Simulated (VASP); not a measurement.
The cell holds one LiF (rock salt) (110) slab, with vacuum along c, ions free to move until forces fall under 0.03 eV/Å, no reconstruction beyond this cell, dipole correction on. Ionisation potential and electron affinity count from the cell's own band edges, surface states included.

Consider the following.

```
LiF
1.0
    2.86876     0.00000     0.00000
    0.00000     4.05704     0.00000
    0.00000     0.00000    26.57566
Li F
8 8
Cartesian
  0.00000   0.00000   8.41391
  1.43438   2.02852   9.57417
  0.00000   0.00000  11.16517
  1.43438   2.02852  12.53880
  0.00000   0.00000  14.03686
  1.43438   2.02852  15.41049
  0.00000   0.00000  17.00149
  1.43438   2.02852  18.16175
  1.43438   0.00000   9.64790
  0.00000   2.02852   8.28084
  1.43438   0.00000  12.56260
  0.00000   2.02852  11.12779
  1.43438   0.00000  15.44787
  0.00000   2.02852  14.01306
  1.43438   0.00000  18.29481
  0.00000   2.02852  16.92776
```

Calculation: PBE GGA, VASP's PBE PAW potentials (set 64) (plane waves; VASP). Run with 450 eV cut-off, 7×5×1 Γ-centred mesh, Gaussian smearing of 0.050 eV, potentials Li_sv F.

Slab and bulk use different k-meshes, so the surface energy is good to a few per cent at best.

Problem. Predict its surface energy, ionisation potential, electron affinity, band gap (on the k-mesh).

Solution. 
- surface energy: 0.75 J/m²
- ionisation potential: 7.20 eV
- electron affinity: 1.07 eV
- band gap (on the k-mesh): 6.12 eV

The cell is a thin slab with vacuum, built from LiF (rock salt): (110) face.
